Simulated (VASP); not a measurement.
Given:

```xyz
3
Lattice="0.0000 3.2589 3.2589 3.2589 0.0000 3.2589 3.2589 3.2589 0.0000" Properties=species:S:1:pos:R:3 pbc="T T T"
Mg     1.6295     1.6295     1.6295
Mg     4.8883     4.8883     4.8883
Ge     0.0000     0.0000     0.0000
```

Computed with PBE GGA, VASP's PBE PAW potentials (set 64) (plane waves; VASP 6.6.1). Settings: 400 eV cut-off, 9×9×9 Γ-centred mesh, Gaussian smearing of 0.050 eV, potentials Mg Ge_d.

Q: Give the stress tensor in GPa (positive for a compressed cell).

A: 
```
-2.30   0.00   0.00
 0.00  -2.30   0.00
 0.00   0.00  -2.30
```
The pressure is its mean diagonal, -2.30 GPa.

The compound is Mg2Ge in the antifluorite structure. The cell was not relaxed at this level. The run is one of a series of settings (KPOINTS 9×9×9 Γ-centred mesh against the base run), some of them coarse on purpose.
